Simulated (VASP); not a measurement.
A run of VASP 6.6.1:

Contents of INCAR:

```
SYSTEM = EuGa2
PREC = Accurate
ENCUT = 520
EDIFF = 1E-6
ISMEAR = 0
SIGMA = 0.05
LREAL = .False.
LASPH = .True.
NELM = 150
ALGO = Normal
ISIF = 2
LWAVE = .False.
LCHARG = .False.
ISPIN = 2
MAGMOM = 7 0 0
LORBIT = 11
LMAXMIX = 6
LDAU = .True.
LDAUTYPE = 2
LDAUL = 3 -1
LDAUU = 6 0
LDAUJ = 0 0
LDAUPRINT = 1
GGA = PE
NBANDS = 32
```

Contents of KPOINTS:

```
regular mesh
0
Gamma
  4 4 3
  0 0 0
```

The input POSCAR:

```
EuGa2
1.0
    4.2874114065      0.0000000000      0.0000000000
   -2.1437057033      3.7130071945      0.0000000000
    0.0000000000      0.0000000000      4.6422464205
Eu Ga
1 2
Direct
    0.0000000000      0.0000000000      0.0000000000
    0.3333333333      0.6666666667      0.5000000000
    0.6666666667      0.3333333333      0.5000000000
```

Potentials or basis: VASP PAW PBE potentials, release 64 (Eu, Ga_d).

Launch:

```bash
$ cat potpaw_PBE.64/Eu/POTCAR potpaw_PBE.64/Ga_d/POTCAR > POTCAR
$ mpirun -np 1 vasp_std > vasp.out
```

Hardware: 1 thread of Intel(R) Xeon(R) 6975P-C (Granite Rapids) (shared host).

How long does it take, and how much memory?

It took 27 s on 1 thread of Intel(R) Xeon(R) 6975P-C (Granite Rapids) (shared host), peak memory 0.23 GiB. Counts: scf iterations 18, k points 8.
